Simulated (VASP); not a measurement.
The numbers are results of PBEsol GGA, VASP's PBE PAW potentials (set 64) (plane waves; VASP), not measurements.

A VASP calculation is set up with these files.

### POSCAR
```
BAs
1
    4.7731239641     0.0000000000     0.0000000000
    0.0000000000     3.3806398473     0.0000000000
    0.0000000000     0.0000000000     3.3788374536
B As
2 2
Direct
  0.0000000000   0.0000000000   0.0000000000
  0.5000000000   0.5000000000   0.5000000000
  0.2500000000   1.0000000000   0.5000000000
  0.7500000000   0.5000000000   0.0000000000
```

### KPOINTS
```
K-points
0
G
 5 7 7
0 0 0
```

INCAR:
```
# general
SYSTEM             =BAs
PREC               =Accurate
ENCUT              =620
LREAL              =.False.
LASPH              =.True.

# electronic loop
EDIFF              =1E-6
NELM               =100
ALGO               =Normal
LMAXMIX            =4

# smearing
ISMEAR             =0
SIGMA              =0.05

# functional
GGA                =PS

# ions
IBRION             =2
NSW                =30
ISIF               =3
EDIFFG             =-0.01

# output
LWAVE              =.False.
LCHARG             =.False.

# other
LATTICE_CONSTRAINTS=.FALSE. .FALSE. .TRUE.
```

POTCAR, in this order: B As (PBE.64 set). Program: vasp_std.

What VASP printed:

File OSZICAR:
```
       N       E                     dE             d eps       ncg     rms          rms(c)
DAV:   1     0.511884726465E+02    0.51188E+02   -0.77515E+03  1152   0.135E+03
DAV:   2    -0.220763457276E+02   -0.73265E+02   -0.68145E+02  1600   0.185E+02
DAV:   3    -0.255788604694E+02   -0.35025E+01   -0.34662E+01  1484   0.426E+01
DAV:   4    -0.256210115456E+02   -0.42151E-01   -0.41979E-01  1452   0.453E+00
DAV:   5    -0.256217680571E+02   -0.75651E-03   -0.75597E-03  1480   0.502E-01    0.685E+00
DAV:   6    -0.245580684160E+02    0.10637E+01   -0.20416E+00  1392   0.852E+00    0.346E+00
DAV:   7    -0.244240313049E+02    0.13404E+00   -0.35270E-01  1616   0.361E+00    0.124E+00
DAV:   8    -0.244053784970E+02    0.18653E-01   -0.33103E-02  1400   0.129E+00    0.162E-01
DAV:   9    -0.244055371113E+02   -0.15861E-03   -0.14233E-03  1436   0.292E-01    0.679E-02
DAV:  10    -0.244056533967E+02   -0.11629E-03   -0.35415E-04  1420   0.115E-01    0.248E-02
DAV:  11    -0.244056552388E+02   -0.18421E-05   -0.41378E-05  1512   0.479E-02    0.140E-02
DAV:  12    -0.244056546732E+02    0.56559E-06   -0.30316E-06  1368   0.119E-02
   1 F= -.24405655E+02 E0= -.24405655E+02  d E =-.244057E+02
```

OUTCAR:
```
------------------------ aborting loop because EDIFF is reached ----------------------------------------
  FORCE on cell =-STRESS in cart. coord.  units (eV):
  Direction    XX          YY          ZZ          XY          YZ          ZX
  --------------------------------------------------------------------------------------
  Total        0.0435412     -0.0431459      0.0182820      0.0000000      0.0000000      0.0000000
  in kB        1.2795057     -1.2678888      0.5372361      0.0000000      0.0000000      0.0000000
  external PRESSURE =       0.1829510 kB  Pullay stress =       0.0000000 kB
  volume of cell :       54.52
      direct lattice vectors                 reciprocal lattice vectors
     4.773123964  0.000000000  0.000000000     0.209506396  0.000000000  0.000000000
     0.000000000  3.380639847  0.000000000     0.000000000  0.295801992  0.000000000
     0.000000000  0.000000000  3.378837454     0.000000000  0.000000000  0.295959783
  FREE ENERGIE OF THE ION-ELECTRON SYSTEM (eV)
  ---------------------------------------------------
  free  energy   TOTEN  =       -24.4056546732 eV

  energy  without entropy=      -24.4056546732  energy(sigma->0) =      -24.40565467

 reached required accuracy - stopping structural energy minimisation
```
(Selected blocks of OUTCAR.)

The compound is BAs in the zinc blende structure. This is a bulk cell without vacuum that stands for a (110) film, with its first two axes held at an in-plane strain of +0 % and +0 %. The cell is slightly off the cubic shape, so the small, unequal stresses are numerical leftovers (k-mesh and relaxation), not a property of unstrained zinc blende BAs.
